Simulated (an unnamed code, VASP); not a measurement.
# Ga14Ge17O55 (amorphous 29Ga2O3-71GeO2 (mol %)) in two plane-wave programs, part 3 of 3

Aim: how closely do two programs agree when they are given the same cell, functional and k mesh? The cell is taken from a series of runs on this material, whose earlier steps may have relaxed, scaled, displaced or heated it; both programs get it as it stands.

VASP 6.6.1 and the unnamed code.

So far. Step 5 (VASP: single point, PBE, pair 2): The run ends at a pressure of -0.07 GPa, with forces up to 2.6 eV/Å.

### Step 8. The unnamed code: single point, PBE, pair 3

Level of this step: the unnamed code beside VASP: Kohn-Sham DFT, plane waves, PBE (unnamed code).

With cell and atoms fixed, the geometry can't cause a difference; cores, projectors, grids and the points listed under the comparison can. The cell compared in this pair holds 1174.59 Å³, against 1111.64 Å³ for the pair before.

The cell is taken from a series of runs on this material, whose earlier steps may have relaxed, scaled, displaced or heated it; both programs get it as it stands.

The input, input.yaml:

```yaml
crystal:
  lattice:
    - [10.55103, 0.0, 0.0]
    - [0.0, 10.55103, 0.0]
    - [0.0, 0.0, 10.55103]
  atoms:
    - { symbol: Ga, position: [0.17149, 0.4034, 0.70025] }
    - { symbol: Ga, position: [0.72837, 0.04088, 0.46146] }
    - { symbol: Ga, position: [0.81869, 0.6188, 0.06303] }
    - { symbol: Ga, position: [0.67729, 0.28319, 0.72568] }
    - { symbol: Ga, position: [0.53044, 0.71339, 0.10118] }
    - { symbol: Ga, position: [0.41147, 0.22924, 0.88956] }
    - { symbol: Ga, position: [0.07839, 0.52435, 0.9682] }
    - { symbol: Ga, position: [0.79019, 0.89529, 0.24144] }
    - { symbol: Ga, position: [0.39087, 0.25011, 0.59485] }
    - { symbol: Ga, position: [0.62075, 0.52595, 0.87829] }
    - { symbol: Ga, position: [0.57655, 0.35708, 0.07674] }
    - { symbol: Ga, position: [0.33912, 0.46717, 0.18216] }
    - { symbol: Ga, position: [0.44839, 0.02861, 0.4005] }
    - { symbol: Ga, position: [0.51084, 0.5781, 0.59145] }
    - { symbol: Ge, position: [0.03962, 0.95894, 0.85337] }
    - { symbol: Ge, position: [0.14277, 0.05191, 0.55425] }
    - { symbol: Ge, position: [0.34922, 0.58413, 0.90534] }
    - { symbol: Ge, position: [0.5727, 0.3419, 0.39656] }
    - { symbol: Ge, position: [0.10461, 0.91021, 0.27106] }
    - { symbol: Ge, position: [0.57002, 0.03149, 0.13344] }
    - { symbol: Ge, position: [0.05458, 0.60808, 0.28173] }
    - { symbol: Ge, position: [0.3308, 0.72109, 0.35959] }
    - { symbol: Ge, position: [0.92608, 0.24151, 0.95678] }
    - { symbol: Ge, position: [0.865, 0.25493, 0.27862] }
    - { symbol: Ge, position: [0.53391, 0.99622, 0.70237] }
    - { symbol: Ge, position: [0.29012, 0.15595, 0.14609] }
    - { symbol: Ge, position: [0.14747, 0.33328, 0.39795] }
    - { symbol: Ge, position: [0.80837, 0.70407, 0.48153] }
    - { symbol: Ge, position: [0.7434, 0.87225, 0.91321] }
    - { symbol: Ge, position: [0.33896, 0.90698, 0.93784] }
    - { symbol: Ge, position: [0.8846, 0.5466, 0.73081] }
    - { symbol: O, position: [0.90234, 0.86996, 0.87936] }
    - { symbol: O, position: [0.71429, 0.47537, 0.04193] }
    - { symbol: O, position: [0.68229, 0.71558, 0.93251] }
    - { symbol: O, position: [0.41078, 0.93414, 0.78896] }
    - { symbol: O, position: [0.66065, 0.94622, 0.79449] }
    - { symbol: O, position: [0.71791, 0.31469, 0.32633] }
    - { symbol: O, position: [0.08161, 0.99967, 0.69703] }
    - { symbol: O, position: [0.53633, 0.39959, 0.55078] }
    - { symbol: O, position: [0.65962, 0.63716, 0.49543] }
    - { symbol: O, position: [0.33426, 0.0791, 0.98079] }
    - { symbol: O, position: [0.72923, 0.18219, 0.57744] }
    - { symbol: O, position: [0.80588, 0.2564, 0.84891] }
    - { symbol: O, position: [0.55042, 0.35047, 0.87429] }
    - { symbol: O, position: [0.88141, 0.25304, 0.1152] }
    - { symbol: O, position: [0.56514, 0.9726, 0.54578] }
    - { symbol: O, position: [0.48783, 0.90036, 0.06527] }
    - { symbol: O, position: [0.2327, 0.26052, 0.27144] }
    - { symbol: O, position: [0.85396, 0.09841, 0.32784] }
    - { symbol: O, position: [0.49405, 0.20298, 0.43552] }
    - { symbol: O, position: [0.10465, 0.9543, 0.42826] }
    - { symbol: O, position: [0.35706, 0.30194, 0.06341] }
    - { symbol: O, position: [0.96343, 0.8656, 0.20464] }
    - { symbol: O, position: [0.00245, 0.45313, 0.67214] }
    - { symbol: O, position: [0.73114, 0.48391, 0.73807] }
    - { symbol: O, position: [0.21603, 0.54131, 0.81513] }
    - { symbol: O, position: [0.10076, 0.20223, 0.5035] }
    - { symbol: O, position: [0.18276, 0.02608, 0.18653] }
    - { symbol: O, position: [0.63013, 0.99339, 0.28539] }
    - { symbol: O, position: [0.29837, 0.28804, 0.75951] }
    - { symbol: O, position: [0.72227, 0.95164, 0.05875] }
    - { symbol: O, position: [0.30784, 0.07958, 0.55439] }
    - { symbol: O, position: [0.59176, 0.17718, 0.06232] }
    - { symbol: O, position: [0.98899, 0.34592, 0.33535] }
    - { symbol: O, position: [0.48053, 0.5397, 0.01635] }
    - { symbol: O, position: [0.40974, 0.65626, 0.23263] }
    - { symbol: O, position: [0.98793, 0.58566, 0.13406] }
    - { symbol: O, position: [0.796, 0.86059, 0.43408] }
    - { symbol: O, position: [0.46837, 0.57934, 0.77387] }
    - { symbol: O, position: [0.25668, 0.375, 0.52568] }
    - { symbol: O, position: [0.49633, 0.40281, 0.262] }
    - { symbol: O, position: [0.36836, 0.87644, 0.36485] }
    - { symbol: O, position: [0.16551, 0.74346, 0.29476] }
    - { symbol: O, position: [0.91802, 0.58326, 0.88906] }
    - { symbol: O, position: [0.36488, 0.74098, 0.94932] }
    - { symbol: O, position: [0.23943, 0.54046, 0.04756] }
    - { symbol: O, position: [0.92881, 0.64024, 0.3824] }
    - { symbol: O, position: [0.8674, 0.67694, 0.63366] }
    - { symbol: O, position: [0.4262, 0.09254, 0.21619] }
    - { symbol: O, position: [0.17769, 0.50062, 0.31501] }
    - { symbol: O, position: [0.7105, 0.72288, 0.17975] }
    - { symbol: O, position: [0.0439, 0.35386, 0.93482] }
    - { symbol: O, position: [0.17248, 0.89242, 0.92014] }
    - { symbol: O, position: [0.37423, 0.64695, 0.49494] }
    - { symbol: O, position: [0.51271, 0.15926, 0.7248] }
    - { symbol: O, position: [0.99919, 0.09852, 0.92832] }
kpoints:
  mp_grid: { grid: [1, 1, 1] }
hamiltonian:
  xc: pbe
scf:
  occupations: { method: fixed }
output:
  forces: true
  stress: true
  populations: true
  dos:
    method: { smearing: { sigma: 0.08 } }
    de: 0.1
    projected: { site_lists: { Ga: [Ga], Ge: [Ge], O: [O] } }
  eigenvalues: true
  write_density: true
  write_potential: true
  volumetric_format: npy
```

Launch:

```console
$ dft run input.yaml --threads 8 --pin off --max-ram 15872MiB --backend cpu --events-out ev --progress --plain --runs-dir out
```

Numbers of over 12 decimals in the logs are rounded to 6 here.

The log of the run:

```text
[...]
Crystal: 86 atoms, lattice volume = 1174.585 Å³
Basis set: ecut = 420 eV, 22983 PW (Γ), exchange–correlation on 144×144×144 points (8 copies of the dense FFT grid, shifted against one another)
Bands: 461, of which v1, the nominal top of the filled ones, is band 375 counted from 1 (374 counted from 0)
Symmetry: 1 space group operations
[...]
k-points: 1
[...]
P = ⅓ Tr σ = -1.8384 GPa (-18.384 kbar)
--- Band table (eV) ---
  k-point 0: bands = [... 371 lower, 5.0301, 5.1373, 5.2380, 5.3561, 5.9828, 7.9462, 8.0506, 8.1019, ... 82 higher]
--- Löwdin populations: 86 sites ---
  site symbol       q [e]
     0     Ga     11.9123
     1     Ga     11.9619
     2     Ga     11.9631
     3     Ga     11.9757
     4     Ga     11.9674
     5     Ga     11.9782
     6     Ga     11.9435
     7     Ga     11.9759
[...]
82      O      6.7503
    83      O      6.7244
    84      O      6.6526
    85      O      6.7767
  spilling = 0.004216 (of n_electrons = 750.000000)
```

Wall time 13 s (8 threads of Arm Neoverse V2, shared host); peak memory 1.8 GiB.

### Step 9. VASP: single point, PBE, pair 3

The same cell, functional and mesh now go to VASP, with its own data sets.

The input, INCAR:

```
SYSTEM = Ga14Ge17O55
PREC = Accurate
ENCUT = 600
EDIFF = 1E-06
NELM = 120
ISMEAR = 0
SIGMA = 0.01
LREAL = Auto
ALGO = Normal
GGA = PE
NBANDS = 440
LORBIT = 11
LWAVE = .FALSE.
LCHARG = .FALSE.
ISIF = 2
LASPH = .TRUE.
GGA_COMPAT = .FALSE.
EFERMI = MIDGAP
NCORE = 2
```

The input, POSCAR:

```
Ga14Ge17O55
1.0
   10.5510300000      0.0000000000      0.0000000000
    0.0000000000     10.5510300000      0.0000000000
    0.0000000000      0.0000000000     10.5510300000
Ga Ge O
14 17 55
Direct
    0.1714900000      0.4034000000      0.7002500000
    0.7283700000      0.0408800000      0.4614600000
    0.8186900000      0.6188000000      0.0630300000
    0.6772900000      0.2831900000      0.7256800000
    0.5304400000      0.7133900000      0.1011800000
    0.4114700000      0.2292400000      0.8895600000
    0.0783900000      0.5243500000      0.9682000000
    0.7901900000      0.8952900000      0.2414400000
    0.3908700000      0.2501100000      0.5948500000
    0.6207500000      0.5259500000      0.8782900000
    0.5765500000      0.3570800000      0.0767400000
    0.3391200000      0.4671700000      0.1821600000
    0.4483900000      0.0286100000      0.4005000000
    0.5108400000      0.5781000000      0.5914500000
    0.0396200000      0.9589400000      0.8533700000
    0.1427700000      0.0519100000      0.5542500000
    0.3492200000      0.5841300000      0.9053400000
    0.5727000000      0.3419000000      0.3965600000
    0.1046100000      0.9102100000      0.2710600000
    0.5700200000      0.0314900000      0.1334400000
    0.0545800000      0.6080800000      0.2817300000
    0.3308000000      0.7210900000      0.3595900000
    0.9260800000      0.2415100000      0.9567800000
    0.8650000000      0.2549300000      0.2786200000
    0.5339100000      0.9962200000      0.7023700000
    0.2901200000      0.1559500000      0.1460900000
    0.1474700000      0.3332800000      0.3979500000
    0.8083700000      0.7040700000      0.4815300000
    0.7434000000      0.8722500000      0.9132100000
    0.3389600000      0.9069800000      0.9378400000
    0.8846000000      0.5466000000      0.7308100000
    0.9023400000      0.8699600000      0.8793600000
    0.7142900000      0.4753700000      0.0419300000
    0.6822900000      0.7155800000      0.9325100000
    0.4107800000      0.9341400000      0.7889600000
    0.6606500000      0.9462200000      0.7944900000
    0.7179100000      0.3146900000      0.3263300000
    0.0816100000      0.9996700000      0.6970300000
    0.5363300000      0.3995900000      0.5507800000
    0.6596200000      0.6371600000      0.4954300000
    0.3342600000      0.0791000000      0.9807900000
    0.7292300000      0.1821900000      0.5774400000
    0.8058800000      0.2564000000      0.8489100000
    0.5504200000      0.3504700000      0.8742900000
    0.8814100000      0.2530400000      0.1152000000
    0.5651400000      0.9726000000      0.5457800000
    0.4878300000      0.9003600000      0.0652700000
    0.2327000000      0.2605200000      0.2714400000
    0.8539600000      0.0984100000      0.3278400000
    0.4940500000      0.2029800000      0.4355200000
    0.1046500000      0.9543000000      0.4282600000
    0.3570600000      0.3019400000      0.0634100000
    0.9634300000      0.8656000000      0.2046400000
    0.0024500000      0.4531300000      0.6721400000
    0.7311400000      0.4839100000      0.7380700000
    0.2160300000      0.5413100000      0.8151300000
    0.1007600000      0.2022300000      0.5035000000
    0.1827600000      0.0260800000      0.1865300000
    0.6301300000      0.9933900000      0.2853900000
    0.2983700000      0.2880400000      0.7595100000
    0.7222700000      0.9516400000      0.0587500000
    0.3078400000      0.0795800000      0.5543900000
    0.5917600000      0.1771800000      0.0623200000
    0.9889900000      0.3459200000      0.3353500000
    0.4805300000      0.5397000000      0.0163500000
    0.4097400000      0.6562600000      0.2326300000
    0.9879300000      0.5856600000      0.1340600000
    0.7960000000      0.8605900000      0.4340800000
    0.4683700000      0.5793400000      0.7738700000
    0.2566800000      0.3750000000      0.5256800000
    0.4963300000      0.4028100000      0.2620000000
    0.3683600000      0.8764400000      0.3648500000
    0.1655100000      0.7434600000      0.2947600000
    0.9180200000      0.5832600000      0.8890600000
    0.3648800000      0.7409800000      0.9493200000
    0.2394300000      0.5404600000      0.0475600000
    0.9288100000      0.6402400000      0.3824000000
    0.8674000000      0.6769400000      0.6336600000
    0.4262000000      0.0925400000      0.2161900000
    0.1776900000      0.5006200000      0.3150100000
    0.7105000000      0.7228800000      0.1797500000
    0.0439000000      0.3538600000      0.9348200000
    0.1724800000      0.8924200000      0.9201400000
    0.3742300000      0.6469500000      0.4949400000
    0.5127100000      0.1592600000      0.7248000000
    0.9991900000      0.0985200000      0.9283200000
```

The input, KPOINTS:

```
Automatic mesh
0
Gamma
1 1 1
0 0 0
```

The projector-augmented-wave data sets are Ga_d, Ge_d and O (PBE family, release 64).

Launch:

```console
$ mpirun -np 8 vasp_gam
```

The log of the run:

```text
[... set-up lines as in an earlier step ...]
 entering main loop
       N       E                     dE             d eps       ncg     rms          rms(c)
DAV:   1     0.253375079874E+05    0.25338E+05   -0.27066E+05  1016   0.466E+03
DAV:   2     0.614818840547E+04   -0.19189E+05   -0.17936E+05   880   0.130E+03
DAV:   3     0.509273910983E+03   -0.56389E+04   -0.53272E+04  1056   0.437E+02
DAV:   4    -0.487515871786E+03   -0.99679E+03   -0.95841E+03  1032   0.194E+02
[...]
DAV:  19    -0.517001229939E+03    0.12294E-05   -0.80230E-06   968   0.201E-02    0.573E-03
DAV:  20    -0.517001228925E+03    0.10141E-05   -0.52238E-06   896   0.865E-03    0.279E-03
DAV:  21    -0.517001228857E+03    0.68219E-07   -0.30165E-06   648   0.617E-03
   1 F= -.51700123E+03 E0= -.51700123E+03  d E =0.000000E+00
```

From OUTCAR (step 9):

```text
  FREE ENERGIE OF THE ION-ELECTRON SYSTEM (eV)
  ---------------------------------------------------
  free  energy   TOTEN  =      -517.0012288572 eV

  energy  without entropy=     -517.0012288572  energy(sigma->0) =     -517.00122886
```

The run ends at a pressure of -2.09 GPa, with forces up to 2.8 eV/Å.

### Step 10. Side by side

Compared:

```tsv
quantity	unnamed code	VASP	difference
pressure (GPa)	-1.84	-2.09	+0.25
gap on the k mesh (eV)	0.627	0.604	+0.022
```

Forces on 10 of the 86 atoms, those with the largest forces and the largest differences (eV/Å; atoms numbered as in POSCAR):

```tsv
atom	unnamed code x, y, z	VASP x, y, z
O43	-1.252, 0.008, -0.968	-1.184, -0.001, -0.899
O46	0.206, -0.633, -2.462	0.193, -0.638, -2.374
O49	-0.624, -2.025, 1.145	-0.606, -1.993, 1.107
O54	1.882, -1.276, -0.868	1.808, -1.222, -0.847
O62	2.384, 0.133, -0.228	2.345, 0.099, -0.230
O66	0.779, -1.624, -2.199	0.732, -1.604, -2.138
O72	0.203, 1.865, -0.097	0.168, 1.763, -0.109
O74	0.971, 0.941, 2.463	0.941, 0.944, 2.409
O84	0.264, -1.238, 2.001	0.222, -1.197, 1.922
O85	-0.483, 2.426, 0.639	-0.468, 2.370, 0.635
```

The forces differ by 30 meV/Å r.m.s., which is 3.4 % of the r.m.s. force of 0.870 eV/Å (both taken over all components). A gap on the mesh is an upper bound, since the band edges may lie between its points.

### Step 11. Summary of results

```yaml
r_m_s_force_difference_single_point_pbe_pair_1: 3.5 % of the r.m.s. force
r_m_s_force_difference_single_point_pbe_pair_2: 3.4 % of the r.m.s. force
r_m_s_force_difference_single_point_pbe_pair_3: 3.4 % of the r.m.s. force
```

**Reading.** The r.m.s. force difference is 3.5 % of the r.m.s. force (single point, PBE, pair 1), beyond the 3 % picked in this series as the mark of a large difference. What causes the difference of the single point, PBE, pair 1 pair stays open here. What causes the difference of the single point, PBE, pair 2 pair stays open here. What causes the difference of the single point, PBE, pair 3 pair stays open here. Such differences can come from data sets, numerical settings and the points named under the comparisons, not from the functional's error against experiment.

[Lines on the potential files, build, host, timing and source positions are cut from VASP's logs without a mark.]

[Logs are printed without paths, hosts, clocks, repeated set-up lines and the standing remarks that a program may print on its own settings, such as how far it seeks lower states.]

[Hosts, paths, dates, database ids (printed as entryN), source tags and the programs' standing remarks are cut or masked in the printed files.]

[VASP runs that did not converge can be left out without a line of their own.]
